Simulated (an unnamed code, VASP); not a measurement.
# Hf2ScN3: VASP beside the unnamed code, part 2 of 2

One calculation is typed for both programs; each brings its own data sets. How far apart do they land? The cell is generated by rule, not measured, and may not be a known phase. The cell is taken from a series of runs on this material, whose earlier steps may have relaxed, scaled, displaced or heated it; both programs get it as it stands.

VASP 6.6.1 and the unnamed code.

So far: Starting point; VASP: relaxation of cell and atoms, PBEsol.

The structure was built from a prototype and need not be the compound's stable phase.

### Step 3. The unnamed code: relaxation of cell and atoms, PBEsol

Level of this step: the unnamed code beside VASP: Kohn-Sham DFT, plane waves, PBEsol (unnamed code).

The unnamed code runs on its default PAW (the set named soft_2) files.

The same cell, functional, mesh and smearing now go to the unnamed code, which takes its cutoff from its data sets.

The input, input.yaml:

```yaml
crystal:
  lattice:
    - [2.2444343891, 2.2444343891, 0.0]
    - [-2.2444343891, 2.2444343891, 0.0]
    - [2.2444343891, 0.0, 6.7188742883]
  atoms:
    - { symbol: Hf, position: [0.3365128528, 0.6634871472, 0.3269742945] }
    - { symbol: Hf, position: [0.6634871472, 0.3365128528, 0.6730257055] }
    - { symbol: "N", position: [0.5, 0.5, 0.0] }
    - { symbol: "N", position: [0.8327727772, 0.1672272228, 0.3344544457] }
    - { symbol: "N", position: [0.1672272228, 0.8327727772, 0.6655455543] }
    - { symbol: Sc, position: [0.0, 0.0, 0.0] }
kpoints:
  mp_grid: { grid: [12, 12, 12] }
hamiltonian:
  xc: pbesol
scf:
  occupations: { method: methfessel_paxton, width: 0.2 }
output:
  forces: true
  stress: true
  eigenvalues: true
relax:
  adjacent_minimum: "off"
  f_tol: 0.001
  max_steps: 60
  cell: { stress_tol: 0.01 }
```

Launch:

```bash
$ dft run input.yaml --threads 4 --pin off --max-ram 14336MiB --backend cpu --events-out ev --progress --plain --runs-dir out
```

Numbers of over 12 decimals in the logs are rounded to 6 here.

Log:

```text
Engine: dft, aarch64-unknown-linux-gnu
Pseudopotentials: kind: paw
Pseudopotential: Hf, paw, valence charge 26, recommended cutoff 420 eV (normal), Hf.paw
Pseudopotential: N, paw, valence charge 5, recommended cutoff 420 eV (normal), N.paw
Pseudopotential: Sc, paw, valence charge 11, recommended cutoff 420 eV (normal), Sc.paw
Functional definition: PBEsol
  exchange = pbesol_x
  correlation = pbesol_c
Crystal: 6 atoms, lattice volume = 67.692 Å³
Basis set: ecut = 420 eV, 1347 PW (Γ), exchange–correlation on 48×48×96 points (8 copies of the dense FFT grid, shifted against one another)
Bands: 47, of which v1, the nominal top of the filled ones, is band 39 counted from 1 (38 counted from 0)
Symmetry: 16 space group operations
Space group: I4/mmm (ITA 139), of the structure as read, at distance tolerance 4.1e-5 Å
k-points: 163 of 1728
Non-local potential: Hf, projectors of the file, l = 0: 3, l = 1: 2, l = 2: 2, l = 3: 3
Non-local potential: N, projectors of the file, l = 0: 2, l = 1: 2, l = 2: 1
Non-local potential: Sc, projectors of the file, l = 0: 3, l = 1: 2, l = 2: 3, l = 3: 1
PAW form: soft (Blöchl's): semilocal exchange-correlation on the pseudo side does not see the compensation charge
PAW frozen core: Hf, regenerated for the run's functional, and the local potential with it (the file was generated under x = pbe(κ = 0.804, μ = 0.219515), c = pbe(β = 0.066725))
PAW frozen core: N, regenerated for the run's functional, and the local potential with it (the file was generated under x = pbe(κ = 0.804, μ = 0.219515), c = pbe(β = 0.066725))
PAW frozen core: Sc, regenerated for the run's functional, and the local potential with it (the file was generated under x = pbe(κ = 0.804, μ = 0.219515), c = pbe(β = 0.066725))
PAW one-centre angular grid: Hf, 590 points (default); XC on 64 Gauss nodes
PAW one-centre angular grid: N, 110 points (default); XC on 64 Gauss nodes
PAW one-centre angular grid: Sc, 590 points (default); XC on 64 Gauss nodes
Initial density: superposition of atomic densities (neutral atoms: chi_scale 0, normalization atom), corrected by the library's trained network
Initial wavefunctions: pseudopotential atomic-orbital guess
Functional: x = pbesol(κ = 0.804, μ = 0.123457), c = pbesol(β = 0.046)
SCF iter   1: F=—  HF=-34454.875875 eV  |F-HF|=—  |Δ(HF+E_count)|=         —  Δρ=1.16e-2  dr2=9.41e-2  ethr=1.77e-3  ⟨swp⟩=4.3  Hψ=22641  notcnv=0
preconditioner: auto → Kerker (q_TF=auto, 2.794 Å⁻¹)  [metal: Δε(μ)=0.015 eV  Ē_g=17.753 eV  σ=0.200 eV  W_gap=0.06  n_scr=20 (ndim 8)  ℏωp=38.3 eV  f_vac=0.000  D(μ)=1.60/eV (n_scr^D=12)]
SCF iter   2: F=—  HF=-34454.853013 eV  |F-HF|=—  |Δ(HF+E_count)|=   2.29e-2  S|Δr|=    0.00e0  Δρ=2.93e-3  dr2=5.60e-3  ethr=1.21e-4  ⟨swp⟩=2.0  Hψ=12260  notcnv=0
SCF iter   3: F=—  HF=-34454.851841 eV  |F-HF|=—  |Δ(HF+E_count)|=   1.17e-3  S|Δr|=    0.00e0  Δρ=1.25e-3  dr2=9.50e-4  ethr=7.18e-6  ⟨swp⟩=2.0  Hψ=12192  notcnv=0
SCF iter   4: F=—  HF=-34454.851667 eV  |F-HF|=—  |Δ(HF+E_count)|=   1.74e-4  S|Δr|=    0.00e0  Δρ=4.18e-4  dr2=1.20e-4  ethr=1.22e-6  ⟨swp⟩=2.0  Hψ=12854  notcnv=0
SCF iter   5: F=—  HF=-34454.851609 eV  |F-HF|=—  |Δ(HF+E_count)|=   5.76e-5  S|Δr|=    0.00e0  Δρ=1.91e-4  dr2=2.10e-5  ethr=1.54e-7  ⟨swp⟩=2.0  Hψ=13678  notcnv=0
SCF iter   6: F=—  HF=-34454.851643 eV  |F-HF|=—  |Δ(HF+E_count)|=   3.34e-5  S|Δr|=    0.00e0  Δρ=6.99e-5  dr2=3.40e-6  ethr=2.70e-8  ⟨swp⟩=2.1  Hψ=11311  notcnv=0
SCF iter   7: F=—  HF=-34454.851643 eV  |F-HF|=—  |Δ(HF+E_count)|=   2.42e-7  S|Δr|=    0.00e0  Δρ=2.89e-5  dr2=4.53e-7  ethr=4.36e-9  ⟨swp⟩=2.0  Hψ=13660  notcnv=0
SCF iter   8: F=-34454.851643 eV  HF=-34454.851643 eV  |F-HF|=4.66e-8  |Δ(HF+E_count)|=   6.33e-8  S|Δr|=    0.00e0  Δρ=5.95e-6  dr2=6.01e-8  ethr=1.28e-10  ⟨swp⟩=9.0  Hψ=32759  notcnv=0
SCF 1 converged in 8 iterations: F = -34454.851643 eV  dr2 = 6.01e-8
  greatest PAW one-centre occupation: 0.998 electrons in one spin orbital (limit 2), on the Sc atom at site 5 (counted from 0), in its partial waves of l = 0
relax step   1: F+E_penalty+E_count = -34454.85164269 eV  Δ(F+E_penalty+E_count) = +0.000e0 eV  max|allowed force component| = 2.164e-3 eV/Å  Δτ_max = 0.0000 Å  P = -0.010 GPa  Ω = 67.692 Å³  (8 SCF iters, dr2 threshold 1.00e-7 eV, accepted)
[...]
relax step   4: F+E_penalty+E_count = -34454.85164198 eV  Δ(F+E_penalty+E_count) = +5.135e-6 eV  max|allowed force component| = 1.532e-4 eV/Å  Δτ_max = 0.0001 Å  P = -0.001 GPa  Ω = 67.691 Å³  energy of the carried Pulay correction = -5.307e-6 eV  (6 SCF iters, dr2 threshold 2.75e-10 eV, accepted)
[...]
relax step   5: F+E_penalty+E_count = -34454.85164500 eV  Δ(F+E_penalty+E_count) = -3.027e-6 eV  max|allowed force component| = 1.581e-4 eV/Å  Δτ_max = 0.0000 Å  P = -0.001 GPa  Ω = 67.691 Å³  stress off target by 2.60e-3 GPa  SCF on the basis re-selected at this cell (its energy is not comparable with the rows above)  (7 SCF iters)
basis re-selected at this cell: Δ(F+E_penalty+E_count) = -3.027e-6 eV, ΔP = +0.000 GPa vs the last step (what re-selecting the basis moved, of the pressure what is left beyond the Pulay correction that the steps carried, after the strain that the cell walked since its last selection, with what the two solves' SCF thresholds leave and, on support functions, any second-order correction that the steps lacked; it is no m [...]
SCF converged after 7 iterations
Stability not checked: this state was not tested for a lower state beside it, because cold or Methfessel-Paxton smearing, or corrected tetrahedra, fill the levels in a way that the test cannot read (fill_not_monotonic; see scf.lower_state_search)
Free energy (F): -34454.851645 eV
Harris-Foulkes:  -34454.851645 eV  (|F-HF|=7.28e-12)
Internal energy: -34454.851278 eV  (E = F + TS)
E sigma→0 (E₀):  -34454.851553 eV
Entropy (-TS):   -0.000367 eV (-0.061 meV/atom)
Fermi energy:    20.779026 eV
--- Per-component energies (eV) ---
  E_band       = 196.089186
  E_kinetic    = 1509.706533
  E_local      = -11449.205390  (includes V_loc(G=0)·N_el)
  E_nonlocal   = -2257.494677
  E_hartree    = 5311.831900
  E_xc         = -883.757453
  E_vxc        = -897.416931  (∫ρ·V_xc dr)
  E_paw        = -14913.579061  (= ΣΔE_a)
  E_vpaw       = 2666.835537  (= ΣTr[D̂ρ^β])
  E_aug_tail   = 0.000282  (compensation charges beyond the density's cutoff)
  E_ewald      = -11775.068919
  E_core_change = 2.715505  (= ΣΔE_core)
  E_smearing   = -0.000367  (= −TS)
  E_closure    = 0.000000  (closes the sum)
  Σ components = -34454.851645   (vs F -34454.851645, Δ=0.00e0)
--- Forces (eV/Å), atoms counted from 1 ---
  atom   1  Hf     0.00000000     0.00000000     0.00002782
  atom   2  Hf     0.00000000     0.00000000    -0.00002782
  atom   3  N      0.00000000     0.00000000     0.00000000
  atom   4  N      0.00000000     0.00000000    -0.00015806
  atom   5  N      0.00000000     0.00000000     0.00015806
  atom   6  Sc    -0.00000000    -0.00000000     0.00000000
  max |Σ_I F_I| component: 9.86e-31 eV/Å
--- Stress (GPa, compression-positive) ---
       -0.002271       0.000000       0.000000
        0.000000      -0.002271       0.000000
        0.000000       0.000000       0.002603
  P = ⅓ Tr σ = -0.0006 GPa (-0.006 kbar)
--- Band table (eV; the first three rows and the last of 163) ---
  k-point 0: bands = [... 35 lower, 17.7872, 18.3975, 18.4214, 18.4214, 18.5807, 21.0135, 21.0135, 21.2048, ... 4 higher]
  k-point 1: bands = [... 35 lower, 17.7581, 18.2443, 18.3864, 18.3864, 18.6317, 21.0863, 21.0863, 21.1726, ... 4 higher]
  k-point 2: bands = [... 35 lower, 17.6909, 17.8468, 18.2932, 18.2932, 18.7627, 21.0811, 21.2908, 21.2908, ... 4 higher]
  k-point 162: bands = [... 35 lower, 16.7692, 16.7692, 17.2104, 19.0299, 19.0299, 22.4673, 22.4673, 24.9357, ... 4 higher]
--- Relaxed structure (3 steps of the walk, 3 accepted, 2 SCFs on fresh bases) ---
  F+E_penalty+E_count = -34454.85164500 eV   max|allowed force component| = 1.581e-4 eV/Å   (the final SCF, on the basis selected at the relaxed cell)
  cell:  # Å, volume = 67.6907 Å³
    - [2.244434, 2.244434, 0.0]
    - [-2.244434, 2.244434, 0.0]
    - [2.244434, 0.0, 6.718702]
  atoms:
    - { symbol: Hf, position: [0.336523, 0.663477, 0.326955] }
    - { symbol: Hf, position: [0.663477, 0.336523, 0.673045] }
    - { symbol: N, position: [0.5, 0.5, 0] }
    - { symbol: N, position: [0.832753, 0.167247, 0.334494] }
    - { symbol: N, position: [0.167247, 0.832753, 0.665506] }
    - { symbol: Sc, position: [0, 0, 0] }
```

It took 33 s on 4 threads of Arm Neoverse V2, shared host; peak memory 0.7 GiB.

Reading the cycles: dr2 is the Hartree energy of the density residual (eV), the measure of convergence; HF is the Harris–Foulkes estimate of the energy, which meets the free energy F at convergence.

### Step 4. Side by side

Known differences besides the potentials themselves: the data sets hold 78 valence electrons in the unnamed code (on its default PAW (the set named soft_2) files) and 46 in VASP; the cutoff is 420 eV in the unnamed code and 600 eV in VASP; the unnamed code makes its cores anew for this functional, VASP keeps those of its PBE data sets; the unnamed code adds a Pulay correction to the stress that steers its cell, VASP none. Total energies have different zeros and are not compared.

Both answers:

| quantity | unnamed code | VASP | difference |
| --- | --- | --- | --- |
| volume (Å³) | 67.69 | 67.39 | +0.44 % |
| edge a after relaxation, in the typed setting (Å) | 3.174 | 3.169 | +0.16 % |
| edge c after relaxation, in the typed setting (Å) | 7.084 | 7.075 | +0.13 % |

### Step 5. Summary of results

```yaml
difference_in_volume_relaxation_of_cell_and_atoms_pbesol: 0.44 %
```

What this shows: The difference in volume is 0.44 % (relaxation of cell and atoms, PBEsol), within the 1.2 % picked in this series as the mark of a large difference, as far as the stopping tolerances let one tell. The data sets hold unlike numbers of valence electrons (78 in the unnamed code and 46 in VASP), so part of the differences may come from the potentials. 1 further pair of this series is not shown here. Such differences can come from data sets, numerical settings and the points named under the comparisons, not from the functional's error against experiment.

[Lines on the potential files, build, host, timing and source positions are cut from VASP's logs without a mark.]

[Logs are printed without paths, hosts, clocks, repeated set-up lines and the standing remarks that a program may print on its own settings, such as how far it seeks lower states.]

[Hosts, paths, dates, database ids (printed as entryN), source tags and the programs' standing remarks are cut or masked in the printed files.]

[VASP runs that did not converge can be left out without a line of their own.]
